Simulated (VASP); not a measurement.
Computed with PW91 GGA, VASP's PBE PAW potentials (set 64) (plane waves; VASP).

Input for VASP

### KPOINTS
```
Automatic mesh
0
gamma
 7 7 7
0 0 0
```

File POSCAR:
```
TlCl
1
    3.9555172845     0.0000000000     0.0000000000
    0.0000000000     3.9555172845     0.0000000000
    0.0000000000     0.0000000000     3.9555172845
Tl Cl
1 1
Direct
  0.0000000000   0.0000000000   0.0000000000
  0.5000000000   0.5000000000   0.5000000000
```

INCAR:
```
# general
SYSTEM  = TlCl
PREC    = Accurate
ENCUT   = 520
LREAL   = .FALSE.
LASPH   = .TRUE.

# electronic loop
EDIFF   = 1E-7
NELM    = 100
ALGO    = Normal
LMAXMIX = 4

# smearing
ISMEAR  = 0
SIGMA   = 0.05

# functional
GGA     = 91

# ions
ISIF    = 2

# output
LWAVE   = .FALSE.
LCHARG  = .FALSE.
```

POTCAR, in this order: Tl_d Cl (PBE.64 set). Program: vasp_std.

Estimate the energy per atom (σ→0), pressure.

```
Item                            Value
---------------------  --------------
energy per atom (σ→0)  -3.030 eV/atom
pressure                    -1.15 GPa
```

### OSZICAR
```
...
DAV:   7    -0.606143963714E+01    0.36164E-01   -0.19888E-01   584   0.237E+00    0.117E+00
DAV:   8    -0.605983563277E+01    0.16040E-02   -0.29425E-02   608   0.124E+00    0.198E-01
DAV:   9    -0.605930731035E+01    0.52832E-03   -0.33103E-03   686   0.308E-01    0.120E-01
DAV:  10    -0.605959150459E+01   -0.28419E-03   -0.60115E-04   584   0.146E-01    0.345E-02
DAV:  11    -0.605959378819E+01   -0.22836E-05   -0.22633E-05   748   0.348E-02    0.890E-03
DAV:  12    -0.605959497236E+01   -0.11842E-05   -0.16019E-06   602   0.812E-03    0.304E-03
DAV:  13    -0.605959488123E+01    0.91131E-07   -0.13303E-07   604   0.257E-03
   1 F= -.60595949E+01 E0= -.60595949E+01  d E =-.377052E-17
```

The compound is TlCl in the CsCl type structure. This cell is one point of a volume scan, at 1.06 of the reference volume.
